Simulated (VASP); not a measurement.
# C₂H₅F: training a force field on the fly

C₂H₅F, molecule in box, 8 atoms in the cell. PBE, machine-learned force field trained on the fly; PAW potentials C, F, H (PBE set).

## Input

INCAR.step1:
```
PREC = Normal
ENCUT = 400
EDIFF = 1E-5
LREAL = False
ALGO = Fast
NELMIN = 4
NELM = 100
ISYM = 0
ISMEAR = 0
SIGMA = 0.05
LWAVE = False
LCHARG = False
IBRION = 0
ISIF = 2
TEBEG = 300
POTIM = 0.7
RANDOM_SEED = 193641 0 0
MDALGO = 1
ANDERSEN_PROB = 0.1
NSW = 160
ML_LMLFF = True
ML_MODE = train
ML_CTIFOR = 1E-6
ML_WTSIF = 1E-10
ML_NMDINT = 1
ML_ICRITERIA = 0
```

INCAR.step2:
```
PREC = Normal
ENCUT = 400
EDIFF = 1E-5
LREAL = False
ALGO = Fast
NELMIN = 4
NELM = 100
ISYM = 0
ISMEAR = 0
SIGMA = 0.05
LWAVE = False
LCHARG = False
IBRION = 0
ISIF = 2
TEBEG = 180
POTIM = 0.7
RANDOM_SEED = 607725 0 0
MDALGO = 3
LANGEVIN_GAMMA = 10 10 10
NSW = 2000
TEEND = 375
ML_LMLFF = True
ML_MODE = train
ML_CTIFOR = 0.02
ML_WTSIF = 1E-10
ML_NMDINT = 2
```

INCAR.step3:
```
PREC = Normal
ENCUT = 400
EDIFF = 1E-5
LREAL = False
ALGO = Fast
NELMIN = 4
NELM = 100
ISYM = 0
ISMEAR = 0
SIGMA = 0.05
LWAVE = False
LCHARG = False
ML_LMLFF = True
ML_MODE = refit
```

INCAR.step4:
```
PREC = Normal
ENCUT = 400
ISYM = 0
ISMEAR = 0
SIGMA = 0.05
LWAVE = False
LCHARG = False
ML_LMLFF = True
ML_MODE = run
NWRITE = 2
IBRION = -1
NSW = 0
```

INCAR.step5:
```
PREC = Normal
ENCUT = 400
EDIFF = 1E-5
LREAL = False
ALGO = Fast
NELMIN = 4
NELM = 100
ISYM = 0
ISMEAR = 0
SIGMA = 0.05
LWAVE = False
LCHARG = False
```

INCAR.step6:
```
PREC = Normal
ENCUT = 400
ISYM = 0
ISMEAR = 0
SIGMA = 0.05
LWAVE = False
LCHARG = False
ML_LMLFF = True
ML_MODE = run
NWRITE = 0
IBRION = 2
NSW = 300
EDIFFG = -2E-4
ISIF = 2
```

KPOINTS:
```
k-points
0
Gamma
  1 1 1
```

POSCAR.step1:
```
H5C2F
1.0
    9.5000000000      0.0000000000      0.0000000000
    0.0000000000      9.0000000000      0.0000000000
    0.0000000000      0.0000000000      8.5000000000
C F H
2 1 5
Direct
    0.4430105300      0.5651277700      0.4703764700
    0.5282842100      0.4355722300      0.5286235200
    0.6635368400      0.4814277700      0.5658000000
    0.3364631600      0.5285166700      0.4411999900
    0.4904105300      0.6130833300      0.3649882300
    0.4357894700      0.6513611100      0.5603058800
    0.5372947400      0.3486388900      0.4391764700
    0.4825263200      0.3870277700      0.6350117700
```

Commands (each step's output is kept before the next begins):
```
cat potpaw_PBE.64/C/POTCAR potpaw_PBE.64/F/POTCAR potpaw_PBE.64/H/POTCAR > POTCAR
cp INCAR.step1 INCAR
cp POSCAR.step1 POSCAR
mpirun -np 4 vasp_gam > vasp.out
cp ML_ABN ../ML_AB
cp CONTCAR POSCAR
cp ../ML_AB ML_AB
cp INCAR.step2 INCAR
mpirun -np 4 vasp_gam > vasp.out
cp ML_ABN ../ML_AB
cp CONTCAR POSCAR
cp ../ML_AB ML_AB
cp INCAR.step3 INCAR
mpirun -np 4 vasp_gam > vasp.out
cp ML_FFN ../ML_FF
cp ../ML_FF ML_FF
rm ML_AB
cp INCAR.step4 INCAR
mpirun -np 4 vasp_gam > vasp.out
cp INCAR.step5 INCAR
mpirun -np 4 vasp_gam > vasp.out
cp INCAR.step6 INCAR
mpirun -np 4 vasp_gam > vasp.out
cp CONTCAR ../POSCAR.min
cp CONTCAR POSCAR
cp INCAR.step5 INCAR
mpirun -np 4 vasp_gam > vasp.out
cp INCAR.step4 INCAR
mpirun -np 4 vasp_gam > vasp.out
```

## Result

- Force error of the fit (eV/Å): 0.051
- Energy error of the fit (eV/atom): 0.0009

The training runs are MD at 180 to 375 K, 1.5 ps in all.

Between the relaxed minimum and a frame of the training run, the force field gives 0.193 eV and DFT 0.154 eV.

So the force field is off by 0.04 eV there.

ML_LOGFILE.step1:
```
# STATUS This line describes the overall status of each step.
# STATUS
# STATUS nstep ..... MD time step or input structure counter
# STATUS state ..... One-word description of step action
# STATUS             - "accurate"  (1) : Errors are low, force field is used
# STATUS             - "threshold" (2) : Errors exceeded threshold, structure is sampled from ab initio
# STATUS             - "learning"  (3) : Stored configurations are used for training force field
# STATUS             - "critical"  (4) : Errors are high, ab initio sampling and learning is enforced
# STATUS             - "predict"   (5) : Force field is used in prediction mode only, no error checking
# STATUS             - "predfast"  (6) : Prediction mode only, no error checking, no error estimates
# STATUS             - "interval"  (7) : Errors exceeded threshold, but too close to last sampling (ML_NMDINT)
# STATUS is ........ Integer representation of above one-word description (integer in parenthesis)
# STATUS doabin .... Perform ab initio calculation (T/F)
# STATUS iff ....... Force field available (T/F, False after startup hints to possible convergence problems)
[... 34 lines left out ...]
BEEF                  157   8.66785064E-06   1.06278898E-02   5.29132745E-03   1.00000000E-06   6.76550256E-02   4.34896838E-02
BEEF                  158   8.56693382E-06   1.01183818E-02   5.12199117E-03   1.00000000E-06   6.59804220E-02   4.22567377E-02
BEEF                  159   8.07558953E-06   9.79220870E-03   4.88851560E-03   1.00000000E-06   6.50473004E-02   4.11746060E-02
BEEF                  160   8.05750001E-06   9.94048409E-03   4.88192826E-03   1.00000000E-06   6.46017335E-02   4.06850754E-02
ERR                   157   1.51910661E-04   1.89695120E-02   2.59116862E+00
ERR                   158   1.52527409E-04   1.89316634E-02   2.60174062E+00
ERR                   159   1.51584213E-04   1.88159841E-02   2.60707147E+00
ERR                   160   1.51416066E-04   1.87026911E-02   2.61539371E+00
```

ML_LOGFILE.step2:
```
# STATUS This line describes the overall status of each step.
# STATUS
# STATUS nstep ..... MD time step or input structure counter
# STATUS state ..... One-word description of step action
# STATUS             - "accurate"  (1) : Errors are low, force field is used
# STATUS             - "threshold" (2) : Errors exceeded threshold, structure is sampled from ab initio
# STATUS             - "learning"  (3) : Stored configurations are used for training force field
# STATUS             - "critical"  (4) : Errors are high, ab initio sampling and learning is enforced
# STATUS             - "predict"   (5) : Force field is used in prediction mode only, no error checking
# STATUS             - "predfast"  (6) : Prediction mode only, no error checking, no error estimates
# STATUS             - "interval"  (7) : Errors exceeded threshold, but too close to last sampling (ML_NMDINT)
# STATUS is ........ Integer representation of above one-word description (integer in parenthesis)
# STATUS doabin .... Perform ab initio calculation (T/F)
# STATUS iff ....... Force field available (T/F, False after startup hints to possible convergence problems)
[... 34 lines left out ...]
BEEF                 1997   1.01586114E-05   7.00502718E-03   3.33612319E-03   1.19664940E-02   4.46487934E-02   2.84338078E-02
BEEF                 1998   1.03057097E-05   7.29889697E-03   3.47552996E-03   1.19664940E-02   4.44392026E-02   2.84952853E-02
BEEF                 1999   1.03825039E-05   7.63362942E-03   3.59398542E-03   1.19664940E-02   4.40754444E-02   2.83966064E-02
BEEF                 2000   1.03157295E-05   7.91253729E-03   3.61178980E-03   1.19664940E-02   4.33718723E-02   2.79553426E-02
ERR                  1874   1.61564575E-04   1.68381233E-02   2.68375965E+00
ERR                  1903   1.63988927E-04   1.71052859E-02   2.69645679E+00
ERR                  1920   1.66299639E-04   1.70483864E-02   2.69125250E+00
ERR                  1930   1.65290526E-04   1.68371218E-02   2.69492452E+00
```

ML_LOGFILE.step3:
```
# STATUS This line describes the overall status of each step.
# STATUS
# STATUS nstep ..... MD time step or input structure counter
# STATUS state ..... One-word description of step action
# STATUS             - "accurate"  (1) : Errors are low, force field is used
# STATUS             - "threshold" (2) : Errors exceeded threshold, structure is sampled from ab initio
# STATUS             - "learning"  (3) : Stored configurations are used for training force field
# STATUS             - "critical"  (4) : Errors are high, ab initio sampling and learning is enforced
# STATUS             - "predict"   (5) : Force field is used in prediction mode only, no error checking
# STATUS             - "predfast"  (6) : Prediction mode only, no error checking, no error estimates
# STATUS             - "interval"  (7) : Errors exceeded threshold, but too close to last sampling (ML_NMDINT)
# STATUS is ........ Integer representation of above one-word description (integer in parenthesis)
# STATUS doabin .... Perform ab initio calculation (T/F)
# STATUS iff ....... Force field available (T/F, False after startup hints to possible convergence problems)
[... 20 lines left out ...]
# BEEF bee_ave_stress ... Bayesian error estimate of stresses (average) (kB)
# BEEF              nstep       bee_energy    bee_max_force    bee_ave_force        threshold   bee_max_stress   bee_ave_stress
# BEEF                  2                3                4                5                6                7                8
# SPRSC This line shows the results of sparsification regarding the number
# SPRSC of reference structures and local reference configurations.
# SPRSC
STATUS                  0  learning  3      T      F         0         0
STATUS                  1  accurate  1      F      T         1         1
SPRSC                   0       240       240 C        191       191 F        101       101 H        397       397
ERR                     0   8.63631511E-04   5.11387923E-02   3.76352549E-01
```

Limits: the nuclei move classically; the refit leaves out ML_WTSIF, which the training sets, so it also fits the stress of the vacuum and its force errors grow; set it there too.

VASP 6.6.1 took 652 s on 4 cores (Intel Xeon Platinum 8488C (Sapphire Rapids)), a shared host.
